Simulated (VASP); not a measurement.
# CuPdW (P-6m2) in VASP: notebook

One crystal, CuPdW, is run at these levels: LDA; tasks: relaxation of cell and atoms.

Everything below comes from runs of VASP 6.6.1. Logs are shortened: lines on timing, memory, paths and dates and some standing lists are left out, and cuts for length are marked.

### 1 Starting point

It takes space group P-6m2 (No. 187, hexagonal). The conventional cell has a = 4.238 Å, b = 4.238 Å, c = 2.576 Å, α = 90.00°, β = 90.00°, γ = 120.00°. W (site symmetry -6m2) is surrounded by 2 W at 2.58 Å and 6 Pd at 2.77 Å and 6 Cu at 2.77 Å. Around Cu (site symmetry -6m2) lie 3 Pd at 2.45 Å and 2 Cu at 2.58 Å and 6 W at 2.77 Å. Pd (site symmetry -6m2) has 3 Cu at 2.45 Å and 2 Pd at 2.58 Å and 6 W at 2.77 Å as nearest neighbours.

The cell was built by a generator and needn't be a form met in nature.

### 2 Relaxation of cell and atoms, LDA

The input, INCAR:

```
SYSTEM = CuPdW
ALGO     = Normal         ! electronic algorithm
EDIFF    = 1E-6           ! SCF threshold, eV
EDIFFG   = -0.005         ! ionic threshold
ENCUT    = 600            ! plane-wave cutoff, eV
GGA      = CA             ! functional
IBRION   = 2              ! ionic algorithm
ISIF     = 3              ! what is computed and relaxed
ISMEAR   = 0              ! smearing method
LASPH    = .TRUE.         ! aspherical terms in the spheres
LCHARG   = .FALSE.        ! write CHGCAR
LREAL    = .FALSE.        ! projectors in reciprocal space
LWAVE    = .FALSE.        ! write WAVECAR
NELM     = 60             ! most SCF steps
NSW      = 100            ! ionic steps
PREC     = Accurate       ! precision mode
SIGMA    = 0.1            ! smearing width, eV
```

The input, KPOINTS:

```
k-points
0
G
  9 9 12
  0 0 0
```

The input, POSCAR:

```
CuPdW
1.0
    4.2383125021      0.0000000000      0.0000000000
   -2.1191562511      3.6704862960      0.0000000000
    0.0000000000      0.0000000000      2.5756144160
W Cu Pd
1 1 1
Direct
    0.0000000000      0.0000000000      0.0000000000
    0.3333333333      0.6666666667      0.5000000000
    0.6666666667      0.3333333333      0.5000000000
```

Potentials or basis: VASP PAW LDA potentials, release 64 (W_sv, Cu, Pd).

The run is started by

```sh
$ cat potpaw_LDA.64/W_sv/POTCAR potpaw_LDA.64/Cu/POTCAR potpaw_LDA.64/Pd/POTCAR > POTCAR
$ mpirun -np 1 vasp_std > vasp.out
```

OUTCAR:

```text
SYSTEM = CuPdW
   EDIFF = 1E-6
   EDIFFG = -0.005
   ENCUT = 600
   GGA = CA
   IBRION = 2
   ISIF = 3
   ISMEAR = 0
   LASPH = .TRUE.
   LREAL = .FALSE.
   NELM = 60
   NSW = 100
   PREC = Accurate

 ion  position               nearest neighbor table
   1  0.000  0.000  0.000-   2 2.77   3 2.77   2 2.77   3 2.77   3 2.77   3 2.77   2 2.77   2 2.77
                             3 2.77   3 2.77   2 2.77   2 2.77
   2  0.333  0.667  0.500-   3 2.45   3 2.45   3 2.45   1 2.77   1 2.77   1 2.77   1 2.77   1 2.77
                             1 2.77
   3  0.667  0.333  0.500-   2 2.45   2 2.45   2 2.45   1 2.77   1 2.77   1 2.77   1 2.77   1 2.77
                             1 2.77

  LATTYP: Found a hexagonal cell.
 ALAT       =     4.2383125021
 C/A-ratio  =     0.6076980909

  Lattice vectors:

 A1 = (   4.2383125021,   0.0000000000,   0.0000000000)
 A2 = (  -2.1191562511,   3.6704862960,   0.0000000000)
 A3 = (   0.0000000000,   0.0000000000,   2.5756144160)

Analysis of symmetry for initial positions (statically):
=====================================================================
 Subroutine PRICEL returns:
 Original cell was already a primitive cell.

 Routine SETGRP: Setting up the symmetry group for a
 hexagonal supercell.

 Subroutine GETGRP returns: Found 12 space group operations
 (whereof 12 operations were pure point group operations)
 out of a pool of 24 trial point group operations.

The static configuration has the point symmetry D_3h.

Analysis of symmetry for dynamics (positions and initial velocities):
=====================================================================
 Subroutine PRICEL returns:
 Original cell was already a primitive cell.

 Routine SETGRP: Setting up the symmetry group for a
 hexagonal supercell.

 Subroutine GETGRP returns: Found 12 space group operations
 (whereof 12 operations were pure point group operations)
 out of a pool of 24 trial point group operations.

The dynamic configuration has the point symmetry D_3h.

 Subroutine INISYM returns: Found 12 space group operations
 (whereof 12 operations are pure point group operations),
 and found     1 'primitive' translations

----------------------------------------------------------------------------------------

                                     Primitive cell

  volume of cell :      40.0680

  direct lattice vectors                    reciprocal lattice vectors
[... 114 lines left out ...]
   GGA     = CA    functional components
   LHFCALC =     F    Hartree Fock is set to
   AEXX    =    0.0000 exact exchange contribution
   IVDW    =     0    specifies the selected vdW correction
   LEPSILON=     F    determine dielectric tensor
   LRPA    =     F    only Hartree local field effects (RPA)
 conjugate gradient relaxation of ions
 non-spin polarized calculation
 Gauss-broadening in eV      SIGMA  =   0.10
  energy-cutoff  :      600.00
  volume of cell :       40.07
 maximum number of plane-waves:      1378
 NGX is ok and might be reduce to    36
   NGX = 17   NGY = 17   NGZ = 11

--------------------------------------- Ionic step        1  -------------------------------------------

 number of electron      35.0000000 magnetization

 Free energy of the ion-electron system (eV)
  ---------------------------------------------------
  ext. energy  EPLUGINS =         0.00000000
  ---------------------------------------------------
  free energy    TOTEN  =       -25.03639162 eV

  energy without entropy =      -25.02692490  energy(sigma->0) =      -25.03165826

------------------------ aborting loop because EDIFF is reached ----------------------------------------

  FORCE on cell =-STRESS in cart. coord.  units (eV):
  Direction    XX          YY          ZZ          XY          YZ          ZX
  --------------------------------------------------------------------------------------
  -------------------------------------------------------------------------------------
  Total        0.1860344      0.1860344      1.2550222     -0.0000000     -0.0000000      0.0000000
  in kB        7.4388598      7.4388598     50.1839159     -0.0000000     -0.0000000      0.0000000
  external PRESSURE =      21.6872118 kB  Pullay stress =       0.0000000 kB
[... 92 lines left out ...]
  FREE ENERGIE OF THE ION-ELECTRON SYSTEM (eV)
  ---------------------------------------------------
  free  energy   TOTEN  =       -25.0413019372 eV

  energy  without entropy=      -25.0321246587  energy(sigma->0) =      -25.03671330

[... ionic steps 4 to 21 ...]

--------------------------------------- Ionic step       22  -------------------------------------------

 number of electron      35.0000004 magnetization

------------------------ aborting loop because EDIFF is reached ----------------------------------------
[... 69 lines left out ...]
--------------------------------------- Ionic step       24  -------------------------------------------

 number of electron      35.0000004 magnetization

 Free energy of the ion-electron system (eV)
  ---------------------------------------------------
  ext. energy  EPLUGINS =         0.00000000
  ---------------------------------------------------
  free energy    TOTEN  =       -25.04182001 eV

  energy without entropy =      -25.03294935  energy(sigma->0) =      -25.03738468

 E-fermi :  10.7921     XC(G=0): -13.8238

 val. band max:       10.7894643936   @ k =   0.2222   0.2222   0.4167
 cond. band min:      10.8008651582   @ k =   0.1111  -0.0000   0.4167
 fundamental gap:      0.0114007646
 Fermi energy:        10.7920740135

 k-point     1 :       0.0000    0.0000    0.0000
  band No.  band energies     occupation
      1     -63.1419      2.00000
      2     -27.6807      2.00000
      3     -27.6807      2.00000
      4     -26.7287      2.00000
      5       1.3139      2.00000
      6       4.6318      2.00000
[... 565 lines left out ...]
     20      12.0136      0.00000
     21      13.5130      0.00000

 [... further k-points ...]

------------------------ aborting loop because EDIFF is reached ----------------------------------------

  FORCE on cell =-STRESS in cart. coord.  units (eV):
  Direction    XX          YY          ZZ          XY          YZ          ZX
  --------------------------------------------------------------------------------------
  -------------------------------------------------------------------------------------
  Total       -0.0028962     -0.0028962     -0.0055497      0.0000000     -0.0000000      0.0000000
  in kB       -0.1149588     -0.1149588     -0.2202832      0.0000000     -0.0000000      0.0000000
  external PRESSURE =      -0.1500669 kB  Pullay stress =       0.0000000 kB
[... 18 lines left out ...]
  FREE ENERGIE OF THE ION-ELECTRON SYSTEM (eV)
  ---------------------------------------------------
  free  energy   TOTEN  =       -25.0418200111 eV

  energy  without entropy=      -25.0329493517  energy(sigma->0) =      -25.03738468

 reached required accuracy - stopping structural energy minimisation
```

OSZICAR:

```text
N       E                     dE             d eps       ncg     rms          rms(c)
DAV:   1     0.305563721467E+03    0.30556E+03   -0.19011E+04  3584   0.252E+03
DAV:   2    -0.705733349817E+01   -0.31262E+03   -0.30424E+03  3613   0.525E+02
DAV:   3    -0.273559952673E+02   -0.20299E+02   -0.18888E+02  4525   0.131E+02
[... 165 lines left out ...]
       N       E                     dE             d eps       ncg     rms          rms(c)
DAV:   1    -0.250418229374E+02   -0.26445E-05   -0.83034E-05  4138   0.121E-01    0.139E-02
DAV:   2    -0.250418219371E+02    0.10003E-05   -0.17198E-05  5001   0.146E-01    0.963E-03
DAV:   3    -0.250418203117E+02    0.16254E-05   -0.76032E-06  4000   0.112E-01    0.446E-03
DAV:   4    -0.250418200111E+02    0.30060E-06   -0.89257E-07  1810   0.365E-02
  24 F= -.25041820E+02 E0= -.25037385E+02  d E =0.337159E-06
```

Wall time 6.3 min (1 thread of Intel Xeon 6975P-C (Granite Rapids), shared host); peak memory 0.26 GiB.

Results:

```yaml
Free_energy: -25.0418 eV
Relaxed_volume: 13.45 Å³/atom
Relaxed_cell: a = 4.235 Å, b = 4.235 Å, c = 2.599 Å, α = 90.00°, β = 90.00°, γ = 120.00°
Space_group_after_relaxing_to_0.05_Å: P-6m2 (No. 187)
Energy_gained_by_relaxing: 1.8 meV/atom
Ionic_steps: 24
Pressure_after_relaxing: 0.0 GPa
Band_gap_on_the_k_mesh: none (metal or under the smearing width)
```

The path:
| step | energy change (eV) | largest force (eV/Å) | pressure (GPa) | volume (Å³) |
| --- | --- | --- | --- | --- |
| 1 | 0.0000 | 0.0000 | 2.17 | 40.07 |
| 2 | 0.0084 | 0.0000 | -4.84 | 41.12 |
| 3 | -0.0049 | 0.0000 | -0.64 | 40.46 |
| 4 | -0.0049 | 0.0000 | -0.60 | 40.45 |
| 5 | -0.0051 | 0.0000 | 0.50 | 40.28 |
| 6 | -0.0054 | 0.0000 | 0.13 | 40.36 |
| 7 | -0.0054 | 0.0000 | 0.28 | 40.36 |
| 8 | -0.0053 | 0.0000 | -0.18 | 40.41 |
| 9 | -0.0054 | 0.0000 | -0.10 | 40.37 |
| 10 | -0.0054 | 0.0000 | -0.04 | 40.37 |
| 11 | -0.0054 | 0.0000 | -0.22 | 40.37 |
| 12 | -0.0053 | 0.0000 | 0.32 | 40.31 |
| 13 | -0.0054 | 0.0000 | 0.16 | 40.35 |
| 14 | -0.0054 | 0.0000 | 0.14 | 40.36 |
| 15 | -0.0054 | 0.0000 | 0.06 | 40.36 |
| 16 | -0.0054 | 0.0000 | 0.03 | 40.36 |
| 17 | -0.0054 | 0.0000 | -0.20 | 40.36 |
| 18 | -0.0054 | 0.0000 | 0.06 | 40.36 |
| 19 | -0.0054 | 0.0000 | -0.02 | 40.36 |
| 20 | -0.0054 | 0.0000 | -0.01 | 40.36 |
| 21 | -0.0054 | 0.0000 | -0.02 | 40.36 |
| 22 | -0.0054 | 0.0000 | 0.08 | 40.36 |
| 23 | -0.0054 | 0.0000 | 0.10 | 40.36 |
| 24 | -0.0054 | 0.0000 | -0.02 | 40.36 |

Final structure:
```
CELL_PARAMETERS angstrom
4.23493 0.00000 0.00000
-2.11747 3.66756 0.00000
0.00000 0.00000 2.59880
ATOMIC_POSITIONS crystal
W 0.00000 0.00000 0.00000
Cu 0.33333 0.66667 0.50000
Pd 0.66667 0.33333 0.50000
```

Levels at points of the mesh, in eV from the Fermi level:
```csv
k point,band 15,band 16,band 17,band 18,band 19,band 20,band 21
"(0.00, 0.00, 0.00)",-2.28,-2.28,-2.27,-2.27,3.12,3.12,5.76
"(0.00, 0.00, 0.50)",-1.67,0.30,0.30,1.69,1.88,1.88,6.97
```

The run has no spin-orbit coupling, so splittings on W are missing.

(Part 1 of 2 ends here.)
